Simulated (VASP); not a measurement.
A convergence study with VASP on BaF₂ (fluorite): a few settings are varied, all else stays as given below, so the limit is that of these other settings. The cell's lengths are 1 % over those of the tabulated start and one atom is moved, so it is off equilibrium.

```
CELL_PARAMETERS angstrom
      0.00000     3.13100     3.13100
      3.13100     0.00000     3.13100
      3.13100     3.13100     0.00000
ATOMIC_POSITIONS crystal
  Ba 0.00000 0.00000 0.00000
  F  0.25000 0.25000 0.25000
  F  0.74032 0.75968 0.75968
```

Computed with PBE GGA, VASP's PBE PAW potentials (set 64) (plane waves; VASP 6.6.1). The last row used: 900 eV cut-off, 5×5×5 Γ-centred mesh, Gaussian smearing of 0.050 eV, potentials Ba_sv F_h.

Gaps are read on the run's mesh, which can miss a band edge. Energies of different potentials or hybrids have different zeros.

```csv
setting,E (eV/atom),pressure (GPa),largest force (eV/Å),gap on the mesh (eV),plane waves
"ENCUT = 300, POTCAR Ba_sv F",…,…,…,…,739
"ENCUT = 520, POTCAR Ba_sv F",-5.7074,0.59,0.172,6.622,1664
"ENCUT = 900, POTCAR Ba_sv F",-5.7110,0.75,0.172,6.630,3780
"ENCUT = 300, POTCAR Ba_sv F_s",-5.7075,-1.13,0.174,6.625,739
"ENCUT = 400, POTCAR Ba_sv F_s",-5.7044,0.64,0.173,6.616,1139
"ENCUT = 520, POTCAR Ba_sv F_s",-5.7074,0.61,0.172,6.622,1664
"ENCUT = 700, POTCAR Ba_sv F_s",-5.7081,0.80,0.172,6.624,2637
"ENCUT = 900, POTCAR Ba_sv F_s",-5.7083,0.81,0.172,6.625,3780
"ENCUT = 300, POTCAR Ba_sv F_h",…,…,…,…,739
"ENCUT = 400, POTCAR Ba_sv F_h",-4.3626,-164.84,0.114,6.040,1139
"ENCUT = 520, POTCAR Ba_sv F_h",-5.4222,-68.44,0.147,6.455,1664
"ENCUT = 700, POTCAR Ba_sv F_h",-5.6940,-11.10,0.173,6.619,2637
"ENCUT = 900, POTCAR Ba_sv F_h",-5.7123,0.22,0.173,6.630,3780
```

### Question
Complete the blanks.

### Answer

- ENCUT = 300, POTCAR Ba_sv F, E (eV/atom): -5.8217
- ENCUT = 300, POTCAR Ba_sv F, pressure (GPa): -40.95
- ENCUT = 300, POTCAR Ba_sv F, largest force (eV/Å): 0.196
- ENCUT = 300, POTCAR Ba_sv F, gap on the mesh (eV): 6.768
- ENCUT = 300, POTCAR Ba_sv F_h, E (eV/atom): -2.9511
- ENCUT = 300, POTCAR Ba_sv F_h, pressure (GPa): -264.53
- ENCUT = 300, POTCAR Ba_sv F_h, largest force (eV/Å): 0.382
- ENCUT = 300, POTCAR Ba_sv F_h, gap on the mesh (eV): 5.587

Left out are rungs that failed or repeat a setting and relaxations that didn't move; long series are thinned to 24 rows.

The compound is BaF2 in the fluorite structure. The cell was not relaxed at this level, it is distorted from the ideal structure.
